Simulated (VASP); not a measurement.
OSZICAR of a VASP run on Cu$_{3}$Au (L1_2):

OSZICAR:
```
       N       E                     dE             d eps       ncg     rms          rms(c)
DAV:   1     0.254862224439E+03    0.25486E+03   -0.17989E+04  1908   0.233E+03
DAV:   2    -0.648280135327E+02   -0.31969E+03   -0.31073E+03  1826   0.415E+02
DAV:   3    -0.935769101460E+02   -0.28749E+02   -0.27493E+02  2284   0.166E+02
DAV:   4    -0.944445706068E+02   -0.86766E+00   -0.86333E+00  2466   0.316E+01
DAV:   5    -0.944565176730E+02   -0.11947E-01   -0.11942E-01  2694   0.307E+00    0.166E+01
DAV:   6    -0.848159008163E+02    0.96406E+01   -0.42353E+01  2052   0.140E+02    0.914E+00
DAV:   7    -0.832068448194E+02    0.16091E+01   -0.92726E+00  1956   0.916E+01    0.506E+00
DAV:   8    -0.832477493234E+02   -0.40905E-01   -0.43651E-01  2346   0.701E+00    0.354E+00
DAV:   9    -0.832253104549E+02    0.22439E-01   -0.22292E-01  2772   0.116E+01    0.160E+00
DAV:  10    -0.832289071536E+02   -0.35967E-02   -0.10713E-01  2828   0.791E+00    0.262E-01
DAV:  11    -0.832319056217E+02   -0.29985E-02   -0.13971E-02  2494   0.113E+00    0.326E-01
DAV:  12    -0.832318362634E+02    0.69358E-04   -0.47602E-03  2262   0.173E+00    0.804E-02
DAV:  13    -0.832318091090E+02    0.27154E-04   -0.50927E-04  2586   0.358E-01    0.152E-02
DAV:  14    -0.832318086260E+02    0.48296E-06   -0.38947E-05  2424   0.601E-02    0.535E-03
DAV:  15    -0.832318320145E+02   -0.23389E-04   -0.18185E-05  2534   0.564E-02    0.146E-02
DAV:  16    -0.832318315377E+02    0.47682E-06   -0.46187E-06  1932   0.359E-02
   1 F= -.83231832E+02 E0= -.83231289E+02  d E =-.832318E+02
       N       E                     dE             d eps       ncg     rms          rms(c)
DAV:   1    -0.848212244540E+02   -0.15894E+01   -0.27465E+01  2028   0.102E+02    0.956E+00
DAV:   2    -0.835828883550E+02    0.12383E+01   -0.10940E+01  1962   0.802E+01    0.345E+00
DAV:   3    -0.832965828397E+02    0.28631E+00   -0.22426E+00  2082   0.403E+01    0.247E+00
DAV:   4    -0.832521449328E+02    0.44438E-01   -0.11290E-01  2612   0.743E+00    0.158E+00
DAV:   5    -0.832330697468E+02    0.19075E-01   -0.56226E-02  2876   0.616E+00    0.673E-01
DAV:   6    -0.832343250421E+02   -0.12553E-02   -0.17165E-02  2772   0.226E+00    0.218E-01
DAV:   7    -0.832343282579E+02   -0.32158E-05   -0.30078E-03  2738   0.806E-01    0.383E-02
DAV:   8    -0.832345517881E+02   -0.22353E-03   -0.32743E-04  2408   0.190E-01    0.220E-02
DAV:   9    -0.832345687653E+02   -0.16977E-04   -0.17072E-05  2244   0.546E-02    0.154E-02
DAV:  10    -0.832345683048E+02    0.46056E-06   -0.55544E-06  1980   0.347E-02
   2 F= -.83234568E+02 E0= -.83234470E+02  d E =-.273677E-02
       N       E                     dE             d eps       ncg     rms          rms(c)
DAV:   1    -0.836297597383E+02   -0.39519E+00   -0.59483E+00  2030   0.449E+01    0.501E+00
DAV:   2    -0.833840212785E+02    0.24574E+00   -0.32864E+00  2018   0.432E+01    0.229E+00
DAV:   3    -0.832534968288E+02    0.13052E+00   -0.74254E-01  2020   0.264E+01    0.933E-01
DAV:   4    -0.832497617380E+02    0.37351E-02   -0.41826E-02  2610   0.250E+00    0.781E-01
DAV:   5    -0.832464306585E+02    0.33311E-02   -0.11335E-02  2874   0.245E+00    0.195E-01
DAV:   6    -0.832463887964E+02    0.41862E-04   -0.36285E-03  1876   0.586E-01    0.161E-01
DAV:   7    -0.832463371298E+02    0.51667E-04   -0.96277E-04  2594   0.498E-01    0.464E-02
DAV:   8    -0.832464519773E+02   -0.11485E-03   -0.14762E-04  2012   0.118E-01    0.351E-02
DAV:   9    -0.832464407603E+02    0.11217E-04   -0.98994E-06  2680   0.561E-02    0.103E-02
DAV:  10    -0.832464402034E+02    0.55690E-06   -0.21806E-06  1276   0.247E-02
   3 F= -.83246440E+02 E0= -.83246162E+02  d E =-.146087E-01
```

### Question
Which electronic solver shows in the log?

### Answer
It is blocked Davidson (ALGO = Normal, or the opening steps of other solvers). The INCAR had ALGO = Normal.

### Question
Can the final energy be trusted as converged?

### Answer
Only in part. Self-consistency was reached, but the cell grew from 51.01 to 52.23 Å^3 without a new basis, so the energy should be taken from a fresh run at the final cell. The relaxation stopped with EDIFF = 1E-6, NELM = 100, NSW = 60 and EDIFFG = -0.02 after 3 ionic steps (r2SCAN meta-GGA, plane waves, VASP's PBE PAW potentials (set 64)). Energy and stress use the plane-wave basis of the starting cell.

The compound is Cu3Au in the L1_2 structure. This run relaxes it. Symmetry was kept, so distortions that lower it aren't found. The start is the result of an earlier pass.
